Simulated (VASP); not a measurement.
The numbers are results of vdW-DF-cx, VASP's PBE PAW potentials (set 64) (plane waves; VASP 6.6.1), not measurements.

The input files of a VASP run:

POSCAR:
```
Tc
1
    1.3627052149    -2.3602750552    -0.0000000000
    1.3627052149     2.3602750552     0.0000000000
    0.0000000000     0.0000000000     4.3653726968
Tc
2
Direct
  0.3333330000   0.6666670000   0.2500000000
  0.6666670000   0.3333330000   0.7500000000
```

### KPOINTS
```
k-points along high-symmetry lines
10
Line-mode
Reciprocal
  0.000000   0.000000   0.000000 ! GAMMA
 -0.000000   0.500000   0.000000 ! M

 -0.000000   0.500000   0.000000 ! M
 -0.333333   0.666667   0.000000 ! K

 -0.333333   0.666667   0.000000 ! K
  0.000000   0.000000   0.000000 ! GAMMA

  0.000000   0.000000   0.000000 ! GAMMA
  0.000000   0.000000   0.500000 ! A

  0.000000   0.000000   0.500000 ! A
 -0.000000   0.500000   0.500000 ! L

 -0.000000   0.500000   0.500000 ! L
 -0.333333   0.666667   0.500000 ! H

 -0.333333   0.666667   0.500000 ! H
  0.000000   0.000000   0.500000 ! A

 -0.000000   0.500000   0.500000 ! L
 -0.000000   0.500000   0.000000 ! M

 -0.333333   0.666667   0.500000 ! H
 -0.333333   0.666667   0.000000 ! K
```

### INCAR
```
SYSTEM = Tc
PREC = Accurate
ENCUT = 520
EDIFF = 1E-7
NELM = 100
ALGO = Normal
LREAL = .FALSE.
LASPH = .TRUE.
ISMEAR = 0
SIGMA = 0.05
GGA = CX
LUSE_VDW = .TRUE.
AGGAC = 0.0
LMAXMIX = 4
LWAVE = .FALSE.
LCHARG = .FALSE.
LORBIT = 11
ICHARG = 11
```

POTCAR, in this order: Tc_pv (PBE.64 set). Program: vasp_std. Read from the step before: CHGCAR.

What VASP printed:

File OSZICAR:
```
       N       E                     dE             d eps       ncg     rms          rms(c)
DAV:   1     0.314480404686E+03    0.31448E+03   -0.17121E+04  3076   0.162E+03
DAV:   2    -0.801138704028E+01   -0.32249E+03   -0.31903E+03  3468   0.456E+02
DAV:   3    -0.158985480779E+02   -0.78872E+01   -0.76303E+01  3653   0.804E+01
DAV:   4    -0.159580413218E+02   -0.59493E-01   -0.59410E-01  3257   0.755E+00
DAV:   5    -0.159587205834E+02   -0.67926E-03   -0.67919E-03  3636   0.707E-01
DAV:   6    -0.159587301050E+02   -0.95217E-05   -0.95206E-05  3421   0.786E-02
DAV:   7    -0.159587303741E+02   -0.26904E-06   -0.26888E-06  3580   0.102E-02
DAV:   8    -0.159587303805E+02   -0.63956E-08   -0.68063E-08  2239   0.148E-03
   1 F= -.15958730E+02 E0= -.15955732E+02  d E =-.599586E-02
```

OUTCAR:
```
 val. band max:       12.7600528549   @ k =   0.0000   0.0000   0.0556

 cond. band min:      12.7765149302   @ k =  -0.1481   0.2963   0.0000



 k-point     1 :       0.0000    0.0000    0.0000
  band No.  band energies     occupation
      1     -26.6033      2.00000
      2     -25.4184      2.00000
      3     -25.4184      2.00000
      4     -25.2190      2.00000
      5     -25.2190      2.00000
      6     -25.1789      2.00000
      7       5.4432      2.00000
      8       7.3093      2.00000
      9      11.2563      2.00000
     10      11.2563      2.00000
     11      11.3405      2.00000
     12      11.9997      2.00000
     13      11.9997      2.00000
     14      12.7093      1.92885
     15      12.7093      1.92871
     16      14.6174      0.00000
     17      15.4572      0.00000

 k-point     2 :       0.0000    0.0556    0.0000
  band No.  band energies     occupation
      1     -26.5899      2.00000
      2     -25.4490      2.00000
      3     -25.4284      2.00000
      4     -25.2509      2.00000
      5     -25.2232      2.00000
      6     -25.1846      2.00000
      7       5.5629      2.00000
      8       7.4077      2.00000
      9      10.9583      2.00000
     10      11.3585      2.00000
     11      11.6025      2.00000
     12      11.9342      2.00000
     13      12.0950      2.00000
     14      12.5677      2.00000
     15      12.6262      1.99997
     16      13.8291      0.00000
     17      15.5109      0.00000

 k-point     3 :       0.0000    0.1111    0.0000
  band No.  band energies     occupation
      1     -26.5504      2.00000
      2     -25.5371      2.00000
      3     -25.4568      2.00000
      4     -25.3414      2.00000
      5     -25.2356      2.00000
      6     -25.2017      2.00000
      7       5.9077      2.00000
      8       7.6775      2.00000
      9      10.5770      2.00000
     10      11.6607      2.00000
     11      11.7170      2.00000
     12      11.9697      2.00000
...
```

The density is held fixed in this step, so its total energy and stress have no physical meaning.

The crystal is Tc in the hcp structure, a metal. The "val. band max" and "cond. band min" lines therefore show no band gap: they are only the nearest levels below and above the Fermi level among the k-points of this path, and that Fermi level and the occupations come from the path, not from a uniform mesh. It was relaxed first.
